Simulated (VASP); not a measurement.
Input of a VASP 6.6.1 run:

Contents of INCAR:

```
ALGO = Fast
DIPOL = 0.5 0.5 0.500
EDIFF = 1E-6
ENCUT = 520
GGA = PE
IDIPOL = 3
ISIF = 2
ISMEAR = 0
IVDW = 12
LASPH = True
LCHARG = False
LDIPOL = True
LREAL = False
LWAVE = False
NBANDS = 18
NELM = 100
PREC = Accurate
SIGMA = 0.1
```

KPOINTS

```
k-points
0
Gamma
  15 15 1
```

The input POSCAR:

```
Te2Pd
1.0
    3.9650072029      0.0000000000      0.0000000000
   -1.9825036015      3.4337969639      0.0000000000
    0.0000000000      0.0000000000     32.0000000000
Pd Te
1 2
Direct
    0.0000000000      0.0000000000      0.5000000000
    0.3333333333      0.6666666667      0.5439456401
    0.6666666667      0.3333333333      0.4560543599
```

Potentials or basis: VASP PAW PBE potentials, release 64 (Pd, Te).

Command:

```bash
$ cat potpaw_PBE.64/Pd/POTCAR potpaw_PBE.64/Te/POTCAR > POTCAR
$ mpirun -np 1 vasp_std > vasp.out
```

Question: Estimate the dispersion energy per atom.

Answer: -0.331 eV.

Question: Estimate the largest force.

Answer: 0.013 eV/Å.

Question: Predict the band gap on the k mesh.

Answer: 0.16 eV, indirect (least direct gap 0.67 eV).

Forces on the atoms (eV/Å):
```
Pd   0.000  0.000  0.000
Te   0.000  0.000 -0.013
Te   0.000  0.000  0.013
```

Caveat: spin-orbit coupling is left out, which moves the levels of the heavy elements. A hybrid or GW would open this gap; PBE tends to underestimate it.

The PBE+D3(BJ) single point behind this (3 atoms in its input) took 5.7 min of wall time on one MPI rank of Intel Xeon Platinum 8559C (Emerald Rapids). The host was shared with other jobs.
